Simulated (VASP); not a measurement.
Input:

```
Fe2Si
1.0
    3.90305     0.00000     0.00000
   -1.95153     3.38014     0.00000
    0.00000     0.00000     4.82005
Fe Si
4 2
Direct
  0.33333   0.66667   0.67917
  0.66667   0.33333   0.32083
  0.00000   0.00000   0.50000
  0.00000   0.00000   0.00000
  0.66667   0.33333   0.81854
  0.33333   0.66667   0.18146
```

These are r2SCAN meta-GGA, VASP's PBE PAW potentials (set 64) (plane waves; VASP) values and carry that method's errors. Numerical set-up: 400 eV cut-off, 10×10×7 Γ-centred mesh, tetrahedra with Blöchl corrections, potentials Fe Si.

The run has a spin-polarised start.

What does the run give for the cell moment, energy per atom (σ→0), band gap (over mesh and band path) with the smallest direct gap where there is one?

```yaml
band gap (over mesh and band path): none (metal, semimetal or under 0.01 eV)
cell_moment: 4.00 μB
energy per atom (σ→0): -1225.3 kJ/mol of atoms
```

Give the moment on each site (PAW-sphere projection).

```
site  moment (μB)
----  -----------
Fe1          1.09
Fe2          1.09
Fe3          2.77
Fe4         -0.80
Si5         -0.02
Si6         -0.02
```

Only differences to runs with the same potentials and settings are physical.

The structure comes from a computed database's Fe2Si entry (P-3m1); how it stands against other phases isn't given here. It was relaxed first.
